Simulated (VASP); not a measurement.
# Band-edge properties of BaH2, part 3 of 11

Wanted: where the band edges of BaH2 lie, how heavy the carriers are and how strain moves the gap. The cell is generated by rule, not measured, and may not be a known phase.

VASP 6.6.1, plane waves and PAW; the level of theory is named at each step.

So far, least gap on mesh and path (eV): step 3 (bands on a dense mesh) 1.41.

The structure was built from a prototype and need not be the compound's stable phase.

### Step 5. Bands with spin-orbit coupling

This step: PBEsol, spin-orbit coupling; plane waves and PAW (Ba_sv, H); invented cell (VASP 6.6.1).

Spin-orbit coupling can split and shift the band edges, more so for heavy elements, so the bands are solved again with spinors.

Input file INCAR:

```
SYSTEM = BaH2
PREC = Accurate
ENCUT = 400
EDIFF = 1E-06
NELM = 100
ISMEAR = 0
SIGMA = 0.02
LREAL = .FALSE.
ALGO = Normal
GGA = PS
LNONCOLLINEAR = .TRUE.
MAGMOM = 0 0 0 0 0 0 0 0 0
NBANDS = 24
GGA_COMPAT = .FALSE.
LASPH = .TRUE.
LSORBIT = .TRUE.
LORBIT = 11
LWAVE = .FALSE.
LCHARG = .FALSE.
KPAR = 4
ISIF = 2
```

Input file POSCAR:

```
BaH2
1.0
    3.8890879980      0.0000000000      0.0000000000
   -1.9445439990      3.3680490030      0.0000000000
    0.0000000000      0.0000000000      6.0754300000
Ba H
1 2
Direct
    0.0000000000      0.0000000000      0.0000000000
    0.3333333330      0.6666666670      0.1933749905
    0.6666666670      0.3333333330      0.8066250095
```

Input file KPOINTS:

```
Automatic mesh
0
Gamma
8 8 6
0 0 0
```

Input file KPOINTS_OPT:

```
Line mode
16
Line-mode
Reciprocal
  0.00000000   0.00000000   0.00000000 GAMMA
  0.50000000   0.00000000   0.00000000 M

  0.50000000   0.00000000   0.00000000 M
  0.33333333   0.33333333   0.00000000 K

  0.33333333   0.33333333   0.00000000 K
  0.00000000   0.00000000   0.00000000 GAMMA

  0.00000000   0.00000000   0.00000000 GAMMA
  0.00000000   0.00000000   0.50000000 A

  0.00000000   0.00000000   0.50000000 A
  0.50000000   0.00000000   0.50000000 L

  0.50000000   0.00000000   0.50000000 L
  0.33333333   0.33333333   0.50000000 H

  0.33333333   0.33333333   0.50000000 H
  0.00000000   0.00000000   0.50000000 A

  0.50000000   0.00000000   0.50000000 L
  0.50000000   0.00000000   0.00000000 M

  0.33333333   0.33333333   0.00000000 K
  0.33333333   0.33333333   0.50000000 H
```

The projector-augmented-wave data sets are Ba_sv and H (PBE family, release 64).

Launch:

```console
mpirun -np 4 vasp_ncl
```

The log of the run:

```text
[... set-up lines as in an earlier step ...]
 entering main loop
       N       E                     dE             d eps       ncg     rms          rms(c)
DAV:   1     0.631059612622E+02    0.63106E+02   -0.41237E+03  2400   0.664E+02
DAV:   2    -0.534486270788E+01   -0.68451E+02   -0.65968E+02  3392   0.155E+02
DAV:   3    -0.104352126390E+02   -0.50903E+01   -0.50688E+01  3432   0.443E+01
DAV:   4    -0.106329471490E+02   -0.19773E+00   -0.19763E+00  3584   0.653E+00
DAV:   5    -0.106348574452E+02   -0.19103E-02   -0.19102E-02  3168   0.673E-01    0.621E+00
DAV:   6    -0.962118882261E+01    0.10137E+01   -0.74797E-01  2880   0.403E+00    0.337E+00
DAV:   7    -0.928698352230E+01    0.33421E+00   -0.11251E+00  2928   0.450E+00    0.761E-01
DAV:   8    -0.930308570207E+01   -0.16102E-01   -0.84316E-02  2872   0.142E+00    0.336E-01
DAV:   9    -0.930785503465E+01   -0.47693E-02   -0.76621E-03  2912   0.407E-01    0.176E-01
DAV:  10    -0.931251160406E+01   -0.46566E-02   -0.66116E-03  2512   0.350E-01    0.102E-01
DAV:  11    -0.931317588722E+01   -0.66428E-03   -0.10483E-03  2872   0.143E-01    0.213E-02
DAV:  12    -0.931338981949E+01   -0.21393E-03   -0.19389E-04  2664   0.630E-02    0.195E-02
DAV:  13    -0.931342612502E+01   -0.36306E-04   -0.10767E-04  2784   0.481E-02    0.588E-03
DAV:  14    -0.931342677166E+01   -0.64664E-06   -0.18979E-06  2624   0.744E-03
   1 F= -.93134268E+01 E0= -.93134268E+01  d E =-.579220E-34  mag=     0.0000     0.0000    -0.0000
 Start KPOINTS_OPT (optional k-point list driver)
k-point batch [1-50\144]
       N       E                     dE             ncg
DAV:   1    -0.349864847360E+04   -0.13932E+05     2400
DAV:   2    -0.687922163265E+04   -0.33806E+04     3408
DAV:   3    -0.714852596661E+04   -0.26930E+03     3392
DAV:   4    -0.715976371260E+04   -0.11238E+02     3672
DAV:   5    -0.715991118335E+04   -0.14747E+00     3128
DAV:   6    -0.715991293918E+04   -0.17558E-02     3648
DAV:   7    -0.715991294953E+04   -0.10347E-04     3008
DAV:   8    -0.715991294981E+04   -0.27850E-06     2256
[...]
k-point batch [101-144\144]
       N       E                     dE             ncg
DAV:   1    -0.993510103501E+03   -0.16294E+05     2112
DAV:   2    -0.386086032609E+04   -0.28674E+04     2944
DAV:   3    -0.408219241310E+04   -0.22133E+03     3072
DAV:   4    -0.409061996637E+04   -0.84276E+01     3120
DAV:   5    -0.409072133891E+04   -0.10137E+00     2824
DAV:   6    -0.409072300149E+04   -0.16626E-02     3152
DAV:   7    -0.409072301723E+04   -0.15738E-04     2648
DAV:   8    -0.409072301781E+04   -0.58324E-06     2008
```

Elapsed: 2.7 min, on 4 MPI ranks of AMD EPYC 7R43, shared host; peak memory 1.4 GiB; 10 min of CPU time.

From OUTCAR (step 5):

```text
   k-points           NKPTS =     50   k-points in BZ     NKDIM =     50   number of bands    NBANDS=     24

   NELECT =      12.0000    total number of electrons

 E-fermi :  -0.7381

 k-point     1 :       0.0000    0.0000    0.0000
  band No.  band energies     occupation
    ...
      8     -11.8079      1.00000
      9      -3.9406      1.00000
     10      -3.9406      1.00000
     11      -1.1314      1.00000
     12      -1.1314      1.00000
     13       0.9322      0.00000
     14       0.9322      0.00000
     15       2.7304      0.00000
     16       2.7304      0.00000
     17       2.8505      0.00000
    ...

  Total        3.0545156      3.0545156     -0.2427344      0.0000000     -0.0000000      0.0000000
  in kB       61.4964057     61.4964057     -4.8869597      0.0000000     -0.0000000      0.0000000
  external PRESSURE =      39.3686172 kB  Pullay stress =       0.0000000 kB

 POSITION                                       TOTAL-FORCE (eV/Angst)
 -----------------------------------------------------------------------------------
      0.00000      0.00000      0.00000        -0.000000      0.000000      0.000000
     -0.00000      2.24537      1.17484        -0.000000      0.000000     -0.002737
      1.94454      1.12268      4.90059         0.000000     -0.000000      0.002737
 -----------------------------------------------------------------------------------
    total drift:                               -0.000000     -0.000000      0.000000

  FREE ENERGIE OF THE ION-ELECTRON SYSTEM (eV)
  ---------------------------------------------------
  free  energy   TOTEN  =        -9.3134267717 eV

  energy  without entropy=       -9.3134267717  energy(sigma->0) =       -9.31342677

 Spin-Orbit-Coupling matrix elements
 Ion:    1  E_soc:     -0.3963102
 Ion:    2  E_soc:     -0.0000000
 Ion:    3  E_soc:     -0.0000000

 magnetization (x)
# of ion       s       p       d       tot
------------------------------------------
    1       -0.000   0.000   0.000  -0.000
    2        0.000   0.000   0.000   0.000
    3        0.000   0.000   0.000   0.000
--------------------------------------------------
tot          0.000   0.000   0.000   0.000

 magnetization (y)
# of ion       s       p       d       tot
------------------------------------------
    1        0.000  -0.000  -0.000  -0.000
    2       -0.000  -0.000   0.000  -0.000
    3        0.000   0.000   0.000   0.000
--------------------------------------------------
tot          0.000  -0.000  -0.000  -0.000

 magnetization (z)
# of ion       s       p       d       tot
------------------------------------------
    1        0.000   0.000  -0.000   0.000
    2        0.000   0.000   0.000   0.000
    3        0.000   0.000   0.000   0.000
--------------------------------------------------
tot          0.000   0.000  -0.000   0.000

[... 7 parts as in an earlier step ...]

[... 9 further parts left out ...]
```

LASPH is switched on together with spin-orbit coupling, so the change from the scalar run holds both.

This step gave:

```
SCF cycles                        : 14
bands                             : 24
free energy (TOTEN)               : -9.313 eV
Fermi energy                      : -0.7381 eV
pressure                          : 3.937 GPa
least gap on mesh and path        : 1.401 eV
least direct gap on mesh and path : 1.401 eV
```

The spin moment in the PAW sphere vanishes on all atoms.

On-site spin-orbit energy by atom:

```
atom  on-site spin-orbit energy (eV)
 Ba1                          -0.396
  H2                           0.000
  H3                           0.000
```

The electronic bands at the labelled points (eV, zero at the valence-band top; v1 is the highest filled band, c1 the lowest empty one):

```
          point     v4     v3     v2     v1    c1    c2    c3    c4
              Γ  -3.04  -3.04  -0.23  -0.23  1.84  1.84  3.64  3.64
0.47 of the way  -2.10  -2.10  -1.06  -1.06  2.49  2.49  3.07  3.07
              M  -2.38  -2.38  -0.13  -0.13  1.62  1.62  3.72  3.72
0.47 of the way  -2.02  -2.02  -0.46  -0.46  2.05  2.05  3.89  3.89
              K  -1.30  -1.30  -1.15  -1.15  3.10  3.10  3.22  3.22
0.53 of the way  -1.76  -1.76  -1.31  -1.31  2.82  2.82  2.84  2.84
              Γ  -3.04  -3.04  -0.23  -0.23  1.84  1.84  3.64  3.64
0.47 of the way  -2.95  -2.95  -0.47  -0.47  2.31  2.31  3.64  3.64
              A  -2.82  -2.82  -0.73  -0.73  3.21  3.21  3.65  3.65
0.47 of the way  -1.93  -1.93  -1.22  -1.22  2.45  2.45  3.96  3.96
              L  -2.43  -2.43   0.00   0.00  1.40  1.40  4.91  4.91
0.53 of the way  -1.99  -1.99  -0.51  -0.51  1.99  1.99  3.99  3.99
              H  -1.33  -1.33  -1.20  -1.20  2.95  2.95  3.08  3.08
0.47 of the way  -1.63  -1.63  -1.28  -1.28  2.38  2.38  4.05  4.05
              A  -2.82  -2.82  -0.73  -0.73  3.21  3.21  3.65  3.65
      jump to L  -2.43  -2.43   0.00   0.00  1.40  1.40  4.91  4.91
0.53 of the way  -2.40  -2.40  -0.08  -0.08  1.53  1.53  4.05  4.05
              M  -2.38  -2.38  -0.13  -0.13  1.62  1.62  3.72  3.72
      jump to K  -1.30  -1.30  -1.15  -1.15  3.10  3.10  3.22  3.22
0.47 of the way  -1.31  -1.31  -1.17  -1.17  3.02  3.02  3.15  3.15
              H  -1.33  -1.33  -1.20  -1.20  2.95  2.95  3.08  3.08
```

Of the projections kept (Ba, H), the largest for each band there; the rest of the weight can lie on other orbitals:

```csv
point,v4,v3,v2,v1,c1,c2,c3,c4
Γ,H 0.62,H 0.62,H 0.80,H 0.80,Ba 0.98,Ba 0.98,Ba 0.99,Ba 0.99
M,H 0.57,H 0.57,H 0.72,H 0.72,Ba 0.97,Ba 0.97,Ba 0.99,Ba 0.99
K,H 0.61,H 0.61,H 0.60,H 0.60,Ba 0.99,Ba 0.99,Ba 0.99,Ba 0.99
Γ,H 0.62,H 0.62,H 0.80,H 0.80,Ba 0.98,Ba 0.98,Ba 0.99,Ba 0.99
A,H 0.61,H 0.61,H 0.75,H 0.75,Ba 0.96,Ba 0.96,Ba 0.99,Ba 0.99
L,H 0.58,H 0.58,H 0.73,H 0.73,Ba 0.98,Ba 0.98,Ba 0.99,Ba 0.99
```

### Step 6. Effective masses with spin-orbit coupling

The masses are taken again with the coupling, at the edges of the step before.

Edit INCAR of step 5 so:

```diff
@@ -3,3 +3,3 @@
 ENCUT = 400
-EDIFF = 1E-06
+EDIFF = 1E-08
 NELM = 100
@@ -20,2 +20 @@
 KPAR = 4
-ISIF = 2
```

POSCAR is that of step 5.

KPOINTS is that of step 5.

Input file KPOINTS_OPT:

```
points round the band edges
26
Reciprocal
  0.5000000000  -0.0000000000   0.5000000000 1
  0.5000000000   0.0000000000   0.5000000000 1
  0.4950482594   0.0024758703   0.5000000000 1
  0.5049517406  -0.0024758703   0.5000000000 1
  0.5000000000  -0.0042883332   0.5000000000 1
  0.5000000000   0.0042883332   0.5000000000 1
  0.5000000000   0.0000000000   0.4922645223 1
  0.5000000000   0.0000000000   0.5077354777 1
  0.4814309726   0.0092845137   0.5000000000 1
  0.5185690274  -0.0092845137   0.5000000000 1
  0.5000000000  -0.0160812494   0.5000000000 1
  0.5000000000   0.0160812494   0.5000000000 1
  0.5000000000   0.0000000000   0.4709919585 1
  0.5000000000   0.0000000000   0.5290080415 1
  0.4950482594   0.0024758703   0.5000000000 1
  0.5049517406  -0.0024758703   0.5000000000 1
  0.5000000000  -0.0042883332   0.5000000000 1
  0.5000000000   0.0042883332   0.5000000000 1
  0.5000000000   0.0000000000   0.4922645223 1
  0.5000000000   0.0000000000   0.5077354777 1
  0.4814309726   0.0092845137   0.5000000000 1
  0.5185690274  -0.0092845137   0.5000000000 1
  0.5000000000  -0.0160812494   0.5000000000 1
  0.5000000000   0.0160812494   0.5000000000 1
  0.5000000000   0.0000000000   0.4709919585 1
  0.5000000000   0.0000000000   0.5290080415 1
```

Launch:

```console
mpirun -np 4 vasp_ncl
```

The log of the run:

```text
[... set-up lines as in an earlier step ...]
 entering main loop
       N       E                     dE             d eps       ncg     rms          rms(c)
[... 13 cycles as in an earlier step ...]
DAV:  14    -0.931342677362E+01   -0.64860E-06   -0.19174E-06  3016   0.744E-03    0.397E-03
DAV:  15    -0.931342710301E+01   -0.32939E-06   -0.71737E-07  3064   0.471E-03    0.920E-04
DAV:  16    -0.931342732876E+01   -0.22575E-06   -0.27205E-07  2672   0.277E-03    0.449E-04
DAV:  17    -0.931342731990E+01    0.88589E-08   -0.15046E-08  2656   0.724E-04
   1 F= -.93134273E+01 E0= -.93134273E+01  d E =-.384922E-34  mag=     0.0000     0.0000     0.0000
 Start KPOINTS_OPT (optional k-point list driver)
k-point batch [1-26\26]
       N       E                     dE             ncg
DAV:   1    -0.182392363635E+04   -0.10666E+05     1248
DAV:   2    -0.346087079520E+04   -0.16369E+04     1640
DAV:   3    -0.358984287229E+04   -0.12897E+03     1752
DAV:   4    -0.359479107095E+04   -0.49482E+01     2088
DAV:   5    -0.359483086629E+04   -0.39795E-01     1648
DAV:   6    -0.359483181896E+04   -0.95268E-03     2096
DAV:   7    -0.359483182196E+04   -0.30009E-05     1656
DAV:   8    -0.359483182201E+04   -0.50944E-07     1936
DAV:   9    -0.359483182202E+04   -0.79262E-09     1424
```

Wall time 93 s (4 MPI ranks); peak memory 1.4 GiB; 5.9 min of CPU time.

OUTCAR, selected parts (step 6):

```text
   NELECT =      12.0000    total number of electrons

 E-fermi :  -0.7381

 k-point     1 :       0.0000    0.0000    0.0000
  band No.  band energies     occupation
    ...
      8     -11.8074      1.00000
      9      -3.9411      1.00000
     10      -3.9411      1.00000
     11      -1.1320      1.00000
     12      -1.1320      1.00000
     13       0.9323      0.00000
     14       0.9323      0.00000
     15       2.7305      0.00000
     16       2.7306      0.00000
     17       2.8506      0.00000
    ...

  Total        3.0507265      3.0507265     -0.2445051      0.0000000      0.0000000      0.0000000
  in kB       61.4201200     61.4201200     -4.9226093      0.0000000      0.0000000      0.0000000
  external PRESSURE =      39.3058769 kB  Pullay stress =       0.0000000 kB

 POSITION                                       TOTAL-FORCE (eV/Angst)
 -----------------------------------------------------------------------------------
      0.00000      0.00000      0.00000         0.000000      0.000000      0.000000
     -0.00000      2.24537      1.17484         0.000000      0.000000     -0.002639
      1.94454      1.12268      4.90059        -0.000000     -0.000000      0.002639
 -----------------------------------------------------------------------------------
    total drift:                               -0.000000     -0.000000      0.000000

  FREE ENERGIE OF THE ION-ELECTRON SYSTEM (eV)
  ---------------------------------------------------
  free  energy   TOTEN  =        -9.3134273199 eV

  energy  without entropy=       -9.3134273199  energy(sigma->0) =       -9.31342732

 Spin-Orbit-Coupling matrix elements
 Ion:    1  E_soc:     -0.3963117
 Ion:    2  E_soc:     -0.0000000
 Ion:    3  E_soc:     -0.0000000

 magnetization (x)
# of ion       s       p       d       tot
------------------------------------------
    1        0.000   0.000   0.000   0.000
    2       -0.000   0.000   0.000  -0.000
    3       -0.000   0.000   0.000  -0.000
--------------------------------------------------
tot         -0.000   0.000   0.000  -0.000

 magnetization (y)
# of ion       s       p       d       tot
------------------------------------------
    1       -0.000   0.000   0.000   0.000
    2        0.000  -0.000   0.000  -0.000
    3        0.000  -0.000   0.000  -0.000
--------------------------------------------------
tot         -0.000  -0.000   0.000  -0.000

 magnetization (z)
# of ion       s       p       d       tot
------------------------------------------
    1        0.000   0.000   0.000   0.000
    2        0.000   0.000   0.000   0.000
    3        0.000   0.000   0.000   0.000
--------------------------------------------------
tot          0.000   0.000   0.000   0.000

[... 8 parts as in an earlier step ...]

[... 9 further parts left out ...]
```

Numbers from this step:

```yaml
scf_cycles: 17
pressure: 3.931 GPa
```

The spin moment in the PAW sphere vanishes on all atoms.

On-site spin-orbit energy by atom:

```
atom  on-site spin-orbit energy (eV)
 Ba1                          -0.396
  H2                           0.000
  H3                           0.000
```

Central differences; holes have negative curvature. Effective masses along the Cartesian axes:

```
edge  band from the gap  direction  step (Å⁻¹)  mass (electron masses)
 VBM                 -1          x       0.008                 -0.3978
 VBM                 -2          x       0.008                 -0.3978
 VBM                 -1          y       0.008                 -0.4719
 VBM                 -2          y       0.008                 -0.4719
 VBM                 -1          z       0.008                  -2.716
 VBM                 -2          z       0.008                  -2.716
 VBM                 -1          x        0.03                 -0.3996
 VBM                 -2          x        0.03                 -0.3996
 VBM                 -1          y        0.03                 -0.4734
 VBM                 -2          y        0.03                 -0.4734
 VBM                 -1          z        0.03                  -2.726
 VBM                 -2          z        0.03                  -2.726
 CBM                  1          x       0.008                  0.4325
 CBM                  2          x       0.008                  0.4325
 CBM                  1          y       0.008                  0.4801
 CBM                  2          y       0.008                  0.4801
 CBM                  1          z       0.008                   1.691
 CBM                  2          z       0.008                   1.691
 CBM                  1          x        0.03                  0.4347
 CBM                  2          x        0.03                  0.4347
 CBM                  1          y        0.03                  0.4812
 CBM                  2          y        0.03                  0.4812
 CBM                  1          z        0.03                   1.697
 CBM                  2          z        0.03                   1.697
```

[end of part 3 of 11]

[Lines on the potential files, build, host, timing and source positions are cut from VASP's logs without a mark.]

[Logs are printed without paths, hosts, clocks, repeated set-up lines and the standing remarks that a program may print on its own settings, such as how far it seeks lower states.]

[Hosts, paths, dates, database ids (printed as entryN), source tags and the programs' standing remarks are cut or masked in the printed files.]

[In band tables of VASP the shares of atoms and orbitals are scaled to a sum of 1 inside the atoms' spheres.]
